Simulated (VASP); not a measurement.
These are PBE GGA, VASP's PBE PAW potentials (set 64) (plane waves; VASP) values and carry that method's errors.

VASP input:

### POSCAR
```
Rh16
1
    5.4076469850     0.0000000000     0.0000000000
    2.7038234925     4.6831597521     0.0000000000
    0.0000000000     0.0000000000    20.7106107808
Rh
16
Direct
  1.0000000000   0.0000000000   0.3427398571
  0.5000000000   0.0000000000   0.3427398571
  1.0000000000   0.5000000000   0.3427398571
  0.5000000000   0.5000000000   0.3427398571
  0.1666670000   0.1666670000   0.4478105717
  0.6666670000   0.1666670000   0.4478105717
  0.1666670000   0.6666670000   0.4478105717
  0.6666670000   0.6666670000   0.4478105717
  0.8333330000   0.3333330000   0.5521894283
  0.3333330000   0.3333330000   0.5521894283
  0.8333330000   0.8333330000   0.5521894283
  0.3333330000   0.8333330000   0.5521894283
  0.0000000000   0.0000000000   0.6572601429
  0.5000000000   0.0000000000   0.6572601429
  0.0000000000   0.5000000000   0.6572601429
  0.5000000000   0.5000000000   0.6572601429
```

**INCAR**
```
# general
SYSTEM  = Rh16
PREC    = Normal
ENCUT   = 400
LREAL   = F
LASPH   = T

# electronic loop
EDIFF   = 1E-6
NELM    = 100
NELMIN  = 4
ALGO    = Normal
LMAXMIX = 4

# smearing
ISMEAR  = 1
SIGMA   = 0.1

# functional
GGA     = PE

# output
LWAVE   = F
LCHARG  = F
LORBIT  = 11
LVHAR   = T

# other
LDIPOL  = T
IDIPOL  = 3
DIPOL   = 0.5 0.5 0.5
```

KPOINTS:
```
Automatic mesh
0
Gamma
6 6 1
0 0 0
```

POTCAR, in this order: Rh (PBE.64 set). Program: vasp_std. Read from the step before: WAVECAR.

Output of the run:

**OSZICAR**
```
       N       E                     dE             d eps       ncg     rms          rms(c)
DAV:   1    -0.109929854567E+03   -0.10993E+03   -0.33542E-05  1426   0.269E-02    0.306E-02
DAV:   2    -0.109930183193E+03   -0.32863E-03   -0.56486E-04  1650   0.172E-01    0.188E-01
DAV:   3    -0.109929840691E+03    0.34250E-03   -0.37568E-04  1728   0.146E-01    0.659E-03
DAV:   4    -0.109929842797E+03   -0.21060E-05   -0.18295E-05  1392   0.142E-02    0.232E-03
DAV:   5    -0.109929842865E+03   -0.67983E-07   -0.41285E-07   696   0.254E-03
   1 F= -.10992984E+03 E0= -.10993173E+03  d E =0.564660E-02
```

File OUTCAR:
```
------------------------ aborting loop because EDIFF is reached ----------------------------------------
  FORCE on cell =-STRESS in cart. coord.  units (eV):
  Direction    XX          YY          ZZ          XY          YZ          ZX
  --------------------------------------------------------------------------------------
  Total       -8.0223957     -8.0223960     -0.1085719      0.0000000      0.0000000      0.0000000
  in kB      -24.5061139    -24.5061148     -0.3316559      0.0000000      0.0000000      0.0000000
  external PRESSURE =     -16.4479615 kB  Pullay stress =       0.0000000 kB
  volume of cell :      524.49
      direct lattice vectors                 reciprocal lattice vectors
     5.407646985  0.000000000  0.000000000     0.184923314 -0.106765523  0.000000000
     2.703823493  4.683159752  0.000000000     0.000000000  0.213531046  0.000000000
     0.000000000  0.000000000 20.710610781     0.000000000  0.000000000  0.048284428
 POSITION                                       TOTAL-FORCE (eV/Angst)
 -----------------------------------------------------------------------------------
      0.00000      0.00000      7.09835         0.000000      0.000000     -0.003078
      2.70382      0.00000      7.09835         0.000000      0.000000     -0.003078
      1.35191      2.34158      7.09835         0.000000      0.000000     -0.003078
      4.05574      2.34158      7.09835         0.000000      0.000000     -0.003078
      1.35191      0.78053      9.27443        -0.000000     -0.000000      0.000143
      4.05574      0.78053      9.27443        -0.000000     -0.000000      0.000143
      2.70383      3.12211      9.27443        -0.000000      0.000000      0.000143
      5.40765      3.12211      9.27443        -0.000000      0.000000      0.000143
      5.40764      1.56105     11.43618         0.000000     -0.000000     -0.000143
      2.70382      1.56105     11.43618         0.000000     -0.000000     -0.000143
      6.75956      3.90263     11.43618        -0.000000      0.000000     -0.000143
      4.05573      3.90263     11.43618        -0.000000     -0.000000     -0.000143
      0.00000      0.00000     13.61226         0.000000      0.000000      0.003078
      2.70382      0.00000     13.61226         0.000000      0.000000      0.003078
      1.35191      2.34158     13.61226         0.000000      0.000000      0.003078
      4.05574      2.34158     13.61226         0.000000      0.000000      0.003078
 -----------------------------------------------------------------------------------
    total drift:                                0.000000      0.000000      0.000000
  FREE ENERGIE OF THE ION-ELECTRON SYSTEM (eV)
  ---------------------------------------------------
  free  energy   TOTEN  =      -109.9298428646 eV

  energy  without entropy=     -109.9354894648  energy(sigma->0) =     -109.93172506

 total charge

# of ion       s       p       d       tot
------------------------------------------
    1        0.481   0.421   7.359   8.261
    2        0.481   0.421   7.359   8.261
    3        0.481   0.421   7.359   8.261
    4        0.481   0.421   7.359   8.261
    5        0.501   0.581   7.347   8.428
    6        0.501   0.581   7.347   8.428
    7        0.501   0.581   7.347   8.428
    8        0.501   0.581   7.347   8.428
    9        0.501   0.581   7.347   8.428
   10        0.501   0.581   7.347   8.428
   11        0.501   0.581   7.347   8.428
   12        0.501   0.581   7.347   8.428
   13        0.481   0.421   7.359   8.261
   14        0.481   0.421   7.359   8.261
   15        0.481   0.421   7.359   8.261
   16        0.481   0.421   7.359   8.261
--------------------------------------------------
tot          7.857   8.012 117.646 133.515
```
(Selected blocks of OUTCAR.)

File OUTCAR:
```
 val. band max:        1.9706829609   @ k =   0.3333   0.0000   0.0000

 cond. band min:       1.9843283561   @ k =   0.3333   0.0000   0.0000


 Fermi energy:         1.9736581663

 k-point     1 :       0.0000    0.0000    0.0000
  band No.  band energies     occupation
      1      -5.4609      2.00000
      2      -4.2928      2.00000
      3      -4.0293      2.00000
      4      -4.0293      2.00000
      5      -4.0293      2.00000
      6      -3.8259      2.00000
      7      -3.7800      2.00000
      8      -3.7800      2.00000
      9      -3.7800      2.00000
     10      -3.6643      2.00000
     11      -3.6643      2.00000
     12      -3.6643      2.00000
     13      -3.5492      2.00000
     14      -3.1872      2.00000
     15      -3.1872      2.00000
     16      -3.1872      2.00000
     17      -2.9026      2.00000
     18      -2.9026      2.00000
     19      -2.9026      2.00000
     20      -2.4686      2.00000
     21      -2.4686      2.00000
     22      -2.4686      2.00000
     23      -1.4217      2.00000
     24      -1.4217      2.00000
     25      -1.4217      2.00000
     26      -1.1944      2.00000
     27      -1.1944      2.00000
     28      -1.1944      2.00000
     29      -1.1040      2.00000
     30      -1.1039      2.00000
     31      -1.0693      2.00000
     32      -1.0136      2.00000
     33      -1.0136      2.00000
     34      -0.9479      2.00000
     35      -0.9479      2.00000
     36      -0.9479      2.00000
     37      -0.9455      2.00000
     38      -0.5168      2.00000
     39      -0.5168      2.00000
     40      -0.3996      2.00000
     41      -0.3996      2.00000
     42      -0.0068      2.00000
     43      -0.0068      2.00000
     44      -0.0068      2.00000
     45       0.0799      2.00000
     46       0.2197      2.00000
     47       0.2197      2.00000
     48       0.2197      2.00000
     49       0.5659      2.00000
     50       0.5659      2.00000
     51       0.5659      2.00000
...
```

The cell is a thin slab with vacuum, built from Rh (fcc): (111) face.
